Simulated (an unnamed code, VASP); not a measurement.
# Cross-check of Te2Pt between VASP and the unnamed code, part 2 of 2

Aim: how closely do two programs agree when they are given the same cell, functional and k mesh? The cell is taken from a series of runs on this material, whose earlier steps may have relaxed, scaled, displaced or heated it; both programs get it as it stands.

VASP 6.6.1 and the unnamed code.

So far: Starting point; the unnamed code: zone-centre phonons, PBE.

### 3. VASP: zone-centre phonons, PBE

Level of this step: PBE; plane waves and PAW (Pt, Te) (VASP).

The same cell, functional, mesh and smearing now go to VASP, with its own data sets.

Lines of VASP's logs that name or quote its potential files are left out.

INCAR

```
SYSTEM = Te2Pt
PREC = Accurate
ENCUT = 500
EDIFF = 1E-08
NELM = 120
ISMEAR = 1
SIGMA = 0.2
LREAL = .FALSE.
ALGO = Normal
GGA = PE
NBANDS = 17
LASPH = .TRUE.
LORBIT = 11
LWAVE = .FALSE.
LCHARG = .FALSE.
ISIF = 2
IBRION = 8
GGA_COMPAT = .FALSE.
NELMDL = -8
KPAR = 2
```

POSCAR

```
Te2Pt
1.0
    3.9035773718      0.0000000000      0.0000000000
   -1.9517886859      3.5158210565      0.0000000000
    0.0000000000      0.0000000000     31.0000000000
Pt Te
1 2
Direct
    0.3387872721      0.6775745441      0.3225806452
    0.6639396973      0.3278793946      0.3710719237
    0.6639396973      0.3278793946      0.2740893667
```

KPOINTS

```
Automatic mesh
0
Gamma
12 12 1
0 0 0
```

PAW data sets: Pt and Te (PBE family, release 64).

Run with:

```
> mpirun -np 2 vasp_std
```

Numbers of over 12 decimals in the logs are rounded to 6 here.

The program printed:

```text
[banner, memory and clock lines left out]
running    2 mpi-ranks, on    1 nodes
 distrk:  each k-point on    1 cores,    2 groups
 distr:  one band on    1 cores,    1 groups

 POSCAR found type information on POSCAR PtTe
 POSCAR found :  2 types and       3 ions
 LDA part: xc-table for (Slater+PW92), standard interpolation
 POSCAR, INCAR and KPOINTS ok, starting setup
 FFT: planning ... GRIDC
 FFT: planning ... GRID_SOFT
 FFT: planning ... GRID
 WAVECAR not read
 entering main loop
       N       E                     dE             d eps       ncg     rms          rms(c)
DAV:   1     0.157713129363E+03    0.15771E+03   -0.61815E+03  1462   0.851E+02
DAV:   2     0.627815906239E+01   -0.15143E+03   -0.14341E+03  2468   0.141E+02
DAV:   3    -0.125124326982E+02   -0.18791E+02   -0.18558E+02  1839   0.615E+01
DAV:   4    -0.128790180223E+02   -0.36659E+00   -0.36554E+00  2116   0.103E+01
DAV:   5    -0.128852741581E+02   -0.62561E-02   -0.62557E-02  2343   0.133E+00
DAV:   6    -0.128853466945E+02   -0.72536E-04   -0.72536E-04  2188   0.110E-01
DAV:   7    -0.128853493908E+02   -0.26962E-05   -0.26960E-05  2403   0.190E-02
DAV:   8    -0.128853494531E+02   -0.62361E-07   -0.62381E-07  2235   0.214E-03    0.125E+01
DAV:   9    -0.126748179545E+02    0.21053E+00   -0.12068E+00  1504   0.854E+00    0.776E+00
DAV:  10    -0.127135421394E+02   -0.38724E-01   -0.12135E+00  1836   0.903E+00    0.264E+00
DAV:  11    -0.125650097094E+02    0.14853E+00   -0.56123E-01  1743   0.602E+00    0.389E-01
DAV:  12    -0.125675071418E+02   -0.24974E-02   -0.35357E-02  1847   0.106E+00    0.315E-01
DAV:  13    -0.125666561819E+02    0.85096E-03   -0.32542E-03  1900   0.443E-01    0.102E-01
DAV:  14    -0.125666649846E+02   -0.88027E-05   -0.11963E-04  1932   0.810E-02    0.556E-02
[...]
DAV:  23    -0.125668305519E+02   -0.31401E-05   -0.11905E-07  1481   0.977E-04    0.477E-04
DAV:  24    -0.125668314672E+02   -0.91533E-06   -0.29624E-08  1437   0.318E-04    0.361E-04
DAV:  25    -0.125668317330E+02   -0.26574E-06   -0.37699E-09  1554   0.446E-04    0.129E-04
DAV:  26    -0.125668320549E+02   -0.32190E-06   -0.55160E-09  1478   0.388E-04    0.147E-04
DAV:  27    -0.125668321540E+02   -0.99085E-07   -0.67748E-10  1514   0.166E-04    0.109E-04
DAV:  28    -0.125668321882E+02   -0.34208E-07   -0.25902E-10  1510   0.104E-04    0.416E-05
DAV:  29    -0.125668322327E+02   -0.44525E-07    0.24948E-10  1472   0.585E-05    0.247E-05
DAV:  30    -0.125668322360E+02   -0.33278E-08    0.46221E-10  1512   0.170E-05
   1 F= -.12566832E+02 E0= -.12564698E+02  d E =-.640373E-02
 Linear response reoptimize wavefunctions to high precision
DAV:   1    -0.125668322433E+02   -0.72957E-08    0.43984E-10  1133   0.194E-05
DAV:   2    -0.125668322433E+02    0.25466E-10    0.47962E-10  1296   0.503E-06
 Linear response DOF=           6
 Linear response progress:
  Degree of freedom:   1/  6
       N       E                     dE             d eps       ncg     rms          rms(c)
RMM:   1    -0.259870569444E+00   -0.25987E+00   -0.27543E-01  4642   0.326E+00
RMM:   2    -0.255883984893E+00    0.39866E-02   -0.61035E-03  3870   0.458E-01    0.161E-01
RMM:   4    -0.256583733153E+00   -0.58371E-03   -0.42078E-04  4006   0.115E-01    0.181E-02
RMM:   5    -0.256513161472E+00    0.70572E-04   -0.24520E-05  4019   0.306E-02    0.788E-03
RMM:   6    -0.256493396451E+00    0.19765E-04   -0.36201E-06  4156   0.107E-02    0.170E-03
RMM:   7    -0.256483467234E+00    0.99292E-05   -0.69937E-07  4269   0.440E-03    0.106E-03
RMM:   8    -0.256475874517E+00    0.75927E-05   -0.26042E-07  4367   0.118E-03    0.549E-04
RMM:   9    -0.256470612274E+00    0.52622E-05   -0.17126E-07  4302   0.836E-04    0.120E-04
RMM:  10    -0.256470192746E+00    0.41953E-06    0.80779E-07  4375   0.254E-04    0.290E-05
RMM:  11    -0.256470468942E+00   -0.27620E-06   -0.39592E-07  4571   0.818E-05    0.205E-05
RMM:  12    -0.256470727999E+00   -0.25906E-06   -0.12712E-07  4396   0.541E-05    0.421E-06
RMM:  13    -0.256470821214E+00   -0.93215E-07    0.19494E-08  4646   0.281E-05    0.296E-06
RMM:  14    -0.256470792326E+00    0.28888E-07    0.25329E-08  4415   0.202E-05    0.122E-06
RMM:  15    -0.256470784641E+00    0.76849E-08    0.72118E-09  4136   0.191E-05    0.226E-07
 first order change of Fermi-energy  -0.64119E-03
 force on displaced ion       1 direction 1 :  -4.621  -0.029   0.000
 Linear response progress:
  Degree of freedom:   2/  6
       N       E                     dE             d eps       ncg     rms          rms(c)
RMM:   1    -0.260083184389E+00   -0.26008E+00   -0.27316E-01  2705   0.326E+00
RMM:   2    -0.255994202453E+00    0.40890E-02   -0.62230E-03  2259   0.460E-01    0.165E-01
RMM:   3    -0.256155702881E+00   -0.16150E-03   -0.23459E-04  2242   0.996E-02    0.103E-01
RMM:   4    -0.256750414140E+00   -0.59471E-03   -0.35508E-04  2387   0.108E-01    0.198E-02
RMM:   5    -0.256710321271E+00    0.40093E-04   -0.24695E-05  2476   0.293E-02    0.110E-02
RMM:   6    -0.256666035500E+00    0.44286E-04   -0.86308E-06  2445   0.158E-02    0.421E-03
RMM:   7    -0.256656016518E+00    0.10019E-04   -0.40993E-07  2536   0.441E-03    0.114E-03
RMM:   8    -0.256641008863E+00    0.15008E-04   -0.84035E-08  2543   0.141E-03    0.356E-04
RMM:   9    -0.256638004985E+00    0.30039E-05   -0.69557E-09  2589   0.414E-04    0.147E-04
[...]
RMM:  16    -0.256638176671E+00   -0.47097E-07   -0.96766E-09  2713   0.318E-05    0.309E-06
RMM:  17    -0.256638195605E+00   -0.18934E-07   -0.13870E-08  2688   0.305E-05    0.165E-06
RMM:  18    -0.256638193379E+00    0.22260E-08   -0.74731E-09  2540   0.248E-05    0.154E-06
 first order change of Fermi-energy  -0.11979E+00
 force on displaced ion       1 direction 2 :  -0.000  -5.037   0.000
 Linear response progress:
  Degree of freedom:   3/  6
       N       E                     dE             d eps       ncg     rms          rms(c)
RMM:   1    -0.284746926484E+00   -0.28475E+00   -0.25798E-01  2725   0.318E+00
RMM:   2    -0.280411418306E+00    0.43355E-02   -0.60735E-03  2277   0.479E-01    0.189E-01
RMM:   3    -0.280540938890E+00   -0.12952E-03   -0.34886E-04  2455   0.106E-01    0.110E-01
RMM:   4    -0.280757308348E+00   -0.21637E-03   -0.19649E-04  2496   0.646E-02    0.554E-02
RMM:   5    -0.280971105993E+00   -0.21380E-03   -0.10482E-04  2547   0.467E-02    0.774E-03
RMM:   6    -0.280956080016E+00    0.15026E-04   -0.39471E-06  2501   0.111E-02    0.442E-03
RMM:   7    -0.280938153363E+00    0.17927E-04   -0.17098E-06  2512   0.674E-03    0.141E-03
RMM:   8    -0.280937895264E+00    0.25810E-06   -0.21944E-07  2515   0.269E-03    0.854E-04
RMM:   9    -0.280934084028E+00    0.38112E-05   -0.28137E-08  2593   0.831E-04    0.357E-04
RMM:  10    -0.280933956131E+00    0.12790E-06   -0.89000E-09  2565   0.503E-04    0.162E-04
RMM:  11    -0.280934414856E+00   -0.45873E-06    0.40956E-08  2639   0.279E-04    0.323E-05
RMM:  12    -0.280934387392E+00    0.27464E-07    0.32150E-08  2718   0.787E-05    0.330E-05
RMM:  13    -0.280934410830E+00   -0.23438E-07    0.45918E-08  2720   0.101E-04    0.154E-05
RMM:  14    -0.280934513654E+00   -0.10282E-06   -0.28635E-08  2814   0.828E-05    0.231E-05
RMM:  15    -0.280934449202E+00    0.64452E-07    0.55468E-08  2807   0.637E-05    0.559E-06
RMM:  16    -0.280934438499E+00    0.10703E-07    0.19287E-08  2748   0.420E-05    0.389E-06
RMM:  17    -0.280934436591E+00    0.19078E-08    0.58595E-08  2528   0.291E-05    0.290E-06
 first order change of Fermi-energy   0.14637E-03
 force on displaced ion       1 direction 3 :  -0.000  -0.002  -4.950
 Linear response progress:
  Degree of freedom:   4/  6
       N       E                     dE             d eps       ncg     rms          rms(c)
RMM:   1    -0.416436684422E-01   -0.41644E-01    0.28944E-02  6218   0.103E+00
RMM:   2    -0.409496188891E-01    0.69405E-03   -0.19408E-03  4107   0.222E-01    0.717E-02
RMM:   3    -0.408569527193E-01    0.92666E-04   -0.11651E-04  4099   0.591E-02    0.452E-02
RMM:   4    -0.407733979716E-01    0.83555E-04   -0.20977E-05  4286   0.255E-02    0.166E-02
RMM:   5    -0.407465485420E-01    0.26849E-04   -0.23315E-06  4413   0.934E-03    0.422E-03
RMM:   6    -0.407460074066E-01    0.54114E-06   -0.42541E-07  4483   0.331E-03    0.190E-03
RMM:   7    -0.407458598485E-01    0.14756E-06   -0.18970E-07  4516   0.996E-04    0.114E-03
RMM:   8    -0.407454907192E-01    0.36913E-06   -0.28025E-07  4484   0.430E-04    0.327E-04
RMM:   9    -0.407452119132E-01    0.27881E-06   -0.71032E-08  4521   0.372E-04    0.794E-05
RMM:  10    -0.407451571879E-01    0.54725E-07   -0.14820E-07  4579   0.106E-04    0.318E-05
RMM:  11    -0.407451490936E-01    0.80943E-08   -0.73674E-09  4548   0.493E-05    0.115E-05
 first order change of Fermi-energy   0.18054E-03
 force on displaced ion       2 direction 1 :  -2.855  -0.008   0.007
 Linear response progress:
  Degree of freedom:   5/  6
       N       E                     dE             d eps       ncg     rms          rms(c)
RMM:   1    -0.425101462597E-01   -0.42510E-01    0.32282E-02  3617   0.104E+00
RMM:   2    -0.417488031071E-01    0.76134E-03   -0.20585E-03  2390   0.230E-01    0.791E-02
RMM:   3    -0.416626786645E-01    0.86124E-04   -0.12723E-04  2445   0.643E-02    0.510E-02
RMM:   4    -0.415904714547E-01    0.72207E-04   -0.26410E-05  2547   0.298E-02    0.204E-02
RMM:   5    -0.415728473203E-01    0.17624E-04   -0.10328E-05  2586   0.166E-02    0.861E-03
RMM:   6    -0.415681806904E-01    0.46666E-05   -0.28121E-06  2571   0.788E-03    0.360E-03
RMM:   7    -0.415685036958E-01   -0.32301E-06   -0.59452E-07  2594   0.257E-03    0.996E-04
RMM:   8    -0.415682785573E-01    0.22514E-06   -0.72870E-08  2624   0.637E-04    0.382E-04
RMM:   9    -0.415679148726E-01    0.36368E-06   -0.24102E-08  2605   0.351E-04    0.977E-05
RMM:  10    -0.415678482980E-01    0.66575E-07    0.10770E-08  2633   0.136E-04    0.629E-05
RMM:  11    -0.415677863728E-01    0.61925E-07    0.11837E-08  2606   0.927E-05    0.264E-05
RMM:  12    -0.415677958348E-01   -0.94620E-08   -0.75383E-09  2654   0.845E-05    0.206E-05
 first order change of Fermi-energy   0.61894E-01
 force on displaced ion       2 direction 2 :  -0.000  -3.025  -0.034
 Linear response progress:
  Degree of freedom:   6/  6
       N       E                     dE             d eps       ncg     rms          rms(c)
RMM:   1    -0.740189399183E-01   -0.74019E-01    0.34145E-02  3376   0.100E+00
RMM:   2    -0.736616158829E-01    0.35732E-03   -0.16803E-03  2401   0.220E-01    0.190E-01
RMM:   3    -0.735274200176E-01    0.13420E-03   -0.30625E-04  2540   0.940E-02    0.114E-01
RMM:   4    -0.734861702682E-01    0.41250E-04   -0.28044E-04  2581   0.768E-02    0.674E-02
RMM:   5    -0.734184529304E-01    0.67717E-04   -0.83099E-05  2547   0.461E-02    0.165E-02
RMM:   6    -0.734175529160E-01    0.90001E-06   -0.25925E-06  2563   0.937E-03    0.111E-02
RMM:   7    -0.734146007807E-01    0.29521E-05   -0.16184E-06  2562   0.657E-03    0.196E-03
RMM:   8    -0.734143888123E-01    0.21197E-06   -0.23827E-07  2601   0.287E-03    0.875E-04
RMM:   9    -0.734142557976E-01    0.13301E-06   -0.19999E-08  2607   0.756E-04    0.532E-04
RMM:  10    -0.734139983360E-01    0.25746E-06   -0.90070E-09  2623   0.369E-04    0.191E-04
RMM:  11    -0.734142104418E-01   -0.21211E-06   -0.29408E-08  2672   0.205E-04    0.128E-04
RMM:  12    -0.734142965728E-01   -0.86131E-07    0.90576E-08  2724   0.171E-04    0.582E-05
RMM:  13    -0.734143850433E-01   -0.88470E-07    0.87647E-08  2777   0.949E-05    0.574E-05
RMM:  14    -0.734145616727E-01   -0.17663E-06    0.11174E-07  2784   0.125E-04    0.231E-05
RMM:  15    -0.734145551884E-01    0.64843E-08   -0.69690E-09  2808   0.515E-05    0.102E-05
 first order change of Fermi-energy  -0.12918E+01
 force on displaced ion       2 direction 3 :   0.000  -0.056  -6.744
 Linear response finished
```

Parts of OUTCAR (step 3):

```text
ion  position               nearest neighbor table
   1  0.339  0.678  0.323-   2 2.74   3 2.74   2 2.75   3 2.75   2 2.75   3 2.75
   2  0.664  0.328  0.371-   1 2.74   1 2.75   1 2.75   3 3.01
   3  0.664  0.328  0.274-   1 2.74   1 2.75   1 2.75   2 3.01

  LATTYP: Found a base centered orthorhombic cell.
 ALAT       =     3.9035773718
 B/A-ratio  =     1.8013328399
 C/A-ratio  =     7.9414334718

 Subroutine GETGRP returns: Found  4 space group operations
 (whereof  2 operations were pure point group operations)

The static configuration has the point symmetry C_1h.
 The point group associated with its full space group is C_2v.

 Found     43 irreducible k-points:

   k-points           NKPTS =     43   k-points in BZ     NKDIM =     43   number of bands    NBANDS=     17

   dimension x,y,z NGX =    28 NGY =   30 NGZ =  240
   dimension x,y,z NGXF=    56 NGYF=   60 NGZF=  480

   ENCUT  =  500.0 eV  36.75 Ry    6.06 a.u.   7.12  7.33 56.52*2*pi/ulx,y,z

   NELECT =      22.0000    total number of electrons

 k-points in reciprocal lattice and weights: Automatic mesh
   0.00000000  0.00000000  0.00000000       0.007
   0.08333333 -0.00000000  0.00000000       0.028
   0.16666667 -0.00000000  0.00000000       0.028
   0.25000000 -0.00000000  0.00000000       0.028
   0.33333333 -0.00000000  0.00000000       0.028
   0.41666667 -0.00000000  0.00000000       0.028
   0.50000000 -0.00000000  0.00000000       0.014
   0.00000000  0.08333333  0.00000000       0.014
   0.08333333  0.08333333  0.00000000       0.028
[...]
0.16666667  0.41666667  0.00000000       0.014
   0.00000000  0.50000000  0.00000000       0.007

 average (electrostatic) potential at core
       1 -76.2385       2 -97.2427       3 -97.2427

  Total       -0.4450966     -1.1326074     -0.0569249      0.0000000      0.0000000      0.0000000
  in kB       -1.6761527     -4.2651934     -0.2143689      0.0000000      0.0000000      0.0000000
  external PRESSURE =      -2.0519050 kB  Pullay stress =       0.0000000 kB

  energy-cutoff  :      500.00
  volume of cell :      425.45
      direct lattice vectors                 reciprocal lattice vectors
     3.903577372  0.000000000  0.000000000     0.256175273  0.142214291  0.000000000
    -1.951788686  3.515821057  0.000000000     0.000000000  0.284428583  0.000000000
     0.000000000  0.000000000 31.000000000     0.000000000  0.000000000  0.032258065

 POSITION                                       TOTAL-FORCE (eV/Angst)
 -----------------------------------------------------------------------------------
      0.00000      2.38223     10.00000        -0.000000     -0.002638      0.000000
      1.95179      1.15277     11.50323         0.000000      0.001319     -0.014392
      1.95179      1.15277      8.49677         0.000000      0.001319      0.014392
 -----------------------------------------------------------------------------------
    total drift:                               -0.000007     -0.000096      0.000012

 Eigenvectors and eigenvalues of the dynamical matrix
 ----------------------------------------------------

   1 f  =    4.599658 THz    28.900502 2PiTHz  153.428070 cm-1    19.022648 meV
             X         Y         Z           dx          dy          dz
      0.000000  2.382231 10.000000     0.000000   -0.054228    0.000000
      1.951789  1.152765 11.503230     0.000000    0.033997   -0.705247
      1.951789  1.152765  8.496770    -0.000000    0.033997    0.705247

   2 f  =    3.340116 THz    20.986570 2PiTHz  111.414290 cm-1    13.813605 meV
             X         Y         Z           dx          dy          dz
      0.000000  2.382231 10.000000     0.000000   -0.000000    0.734560
      1.951789  1.152765 11.503230    -0.000000   -0.156122   -0.453693
      1.951789  1.152765  8.496770    -0.000000    0.156122   -0.453693

   3 f  =    3.329836 THz    20.921975 2PiTHz  111.071362 cm-1    13.771088 meV
             X         Y         Z           dx          dy          dz
      0.000000  2.382231 10.000000    -0.000000    0.750701    0.000000
      1.951789  1.152765 11.503230     0.000000   -0.464326   -0.051245
      1.951789  1.152765  8.496770     0.000000   -0.464326    0.051245

   4 f  =    3.197761 THz    20.092128 2PiTHz  106.665841 cm-1    13.224873 meV
             X         Y         Z           dx          dy          dz
      0.000000  2.382231 10.000000    -0.752401   -0.000000    0.000000
      1.951789  1.152765 11.503230     0.465775    0.000000   -0.000000
      1.951789  1.152765  8.496770     0.465775    0.000000   -0.000000

   5 f  =    2.555528 THz    16.056856 2PiTHz   85.243237 cm-1    10.568810 meV
             X         Y         Z           dx          dy          dz
      0.000000  2.382231 10.000000    -0.000000    0.000000   -0.166811
      1.951789  1.152765 11.503230     0.000000   -0.689656    0.102281
      1.951789  1.152765  8.496770    -0.000000    0.689656    0.102281

   6 f  =    2.549834 THz    16.021079 2PiTHz   85.053307 cm-1    10.545261 meV
             X         Y         Z           dx          dy          dz
      0.000000  2.382231 10.000000    -0.000000   -0.000000   -0.000000
      1.951789  1.152765 11.503230    -0.707107   -0.000000    0.000000
      1.951789  1.152765  8.496770     0.707107    0.000000    0.000000

   7 f/i=    0.002101 THz     0.013202 2PiTHz    0.070086 cm-1     0.008690 meV
             X         Y         Z           dx          dy          dz
      0.000000  2.382231 10.000000     0.658705   -0.000000   -0.000000
      1.951789  1.152765 11.503230     0.532028   -0.000000   -0.000000
      1.951789  1.152765  8.496770     0.532028   -0.000000   -0.000000

   8 f/i=    0.002433 THz     0.015287 2PiTHz    0.081156 cm-1     0.010062 meV
             X         Y         Z           dx          dy          dz
      0.000000  2.382231 10.000000    -0.000000   -0.658413    0.000000
      1.951789  1.152765 11.503230    -0.000000   -0.532209   -0.000342
      1.951789  1.152765  8.496770    -0.000000   -0.532209    0.000342

   9 f/i=    0.002775 THz     0.017437 2PiTHz    0.092568 cm-1     0.011477 meV
             X         Y         Z           dx          dy          dz
      0.000000  2.382231 10.000000     0.000000    0.000000    0.657721
      1.951789  1.152765 11.503230     0.000000   -0.000550    0.532636
      1.951789  1.152765  8.496770     0.000000    0.000550    0.532636

 ELASTIC MODULI CONTR FROM IONIC RELAXATION (kBar)
 Direction    XX          YY          ZZ          XY          YZ          ZX
 --------------------------------------------------------------------------------
 XX        -106.5855    -51.6685   -118.8494     -0.0000      0.0000     -0.0000
 YY         -51.6685   -152.8510   -141.5338      0.0000      0.0000     -0.0000
 ZZ        -118.8494   -141.5338   -187.6290     -0.0000      0.0000     -0.0000
 XY          -0.0000      0.0000     -0.0000    -29.5957     -0.0000      0.0000
 YZ           0.0000      0.0000      0.0000     -0.0000    -56.8012     -0.0000
 ZX          -0.0000     -0.0000     -0.0000      0.0000     -0.0000    -51.2046
 --------------------------------------------------------------------------------
```

### 4. Differences

Known differences besides the potentials themselves: the unnamed code cuts the interaction across the vacuum, VASP repeats the sheet without a dipole correction; the data sets hold 50 valence electrons in the unnamed code (on its PAW soft_1 files) and 22 in VASP; the cutoff is 420 eV in the unnamed code and 500 eV in VASP. Total energies have different zeros and are not compared.

Both answers:

| quantity | unnamed code | VASP | difference |
| --- | --- | --- | --- |
| optical mode 1 (cm⁻¹) | 85.0 | 85.1 | -0.09 % |
| optical mode 2 (cm⁻¹) | 85.4 | 85.2 | +0.20 % |
| optical mode 3 (cm⁻¹) | 106.7 | 106.7 | -0.01 % |
| optical mode 4 (cm⁻¹) | 111.0 | 111.1 | -0.03 % |
| optical mode 5 (cm⁻¹) | 111.7 | 111.4 | +0.28 % |
| optical mode 6 (cm⁻¹) | 152.7 | 153.4 | -0.49 % |

Modes are paired by rising frequency, not by their patterns, so a pair may set unlike modes beside each other; they are those without the splitting of longitudinal modes. Where the cell holds vacuum, a pressure given here is an average over it and none of the material.

### 5. Summary of results

- r.m.s. difference of the optical zone-centre modes, each program's sorted by frequency (zone-centre phonons, PBE): 0.34 cm⁻¹

**Reading.** The r.m.s. difference of the optical zone-centre modes, each program's sorted by frequency is 0.34 cm⁻¹ (zone-centre phonons, PBE). The data sets hold unlike numbers of valence electrons (50 in the unnamed code and 22 in VASP), so part of the differences may come from the potentials. How closely two codes agree says nothing of how well the functional describes the real material.

[Lines on the potential files, build, host, timing and source positions are cut from VASP's logs without a mark.]

[Logs are printed without paths, hosts, clocks, repeated set-up lines and the standing remarks that a program may print on its own settings, such as how far it seeks lower states.]

[Hosts, paths, dates, database ids (printed as entryN), source tags and the programs' standing remarks are cut or masked in the printed files.]

[VASP runs that did not converge can be left out without a line of their own.]
